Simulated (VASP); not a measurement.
All values below come from PBEsol GGA, VASP's PBE PAW potentials (set 64) (plane waves; VASP).

The input files of a VASP run:

**POSCAR**
```
ZrSe2
1
    3.7390109627     0.0000000000     0.0000000000
   -1.8695054814     3.2380780177     0.0000000000
    0.0000000000     0.0000000000     6.1226100555
Zr Se
1 2
Direct
  0.0000000000   0.0000000000   0.0000000000
  0.3333330000   0.6666670000   0.2587003267
  0.6666670000   0.3333330000   0.7412996733
```

File KPOINTS:
```
Automatic mesh
0
Gamma
16 16 8
0 0 0
```

INCAR:
```
SYSTEM = ZrSe2
PREC = Accurate; ENCUT = 400; LREAL = .False.
LASPH = .True.; NBANDS = 48
EDIFF = 1E-7; NELM = 100; ALGO = Normal
LMAXMIX = 4
ISMEAR = 0; SIGMA = 0.01
GGA = PS
LWAVE = .False.; LCHARG = .False.; NEDOS = 1001
LOPTICS = .True.; CSHIFT = 0.1
```

POTCAR, in this order: Zr_sv Se (PBE.64 set). Program: vasp_std.

Question: What will the output report for the number of irreducible k-points (NKPTS), largest plane-wave count, number of space-group operations, FFT grid (NGX, NGY, NGZ)?

Answer: 
```json
{
  "number of irreducible k-points (NKPTS)": "213",
  "largest_plane_wave_count": "1368",
  "number_of_space_group_operations": "12",
  "FFT grid (NGX, NGY, NGZ)": "24 × 24 × 40"
}
```

The structure comes from a measured ZrSe2 entry (P-3m1) of the Crystallography Open Database, whose conditions weren't checked. It was relaxed first.
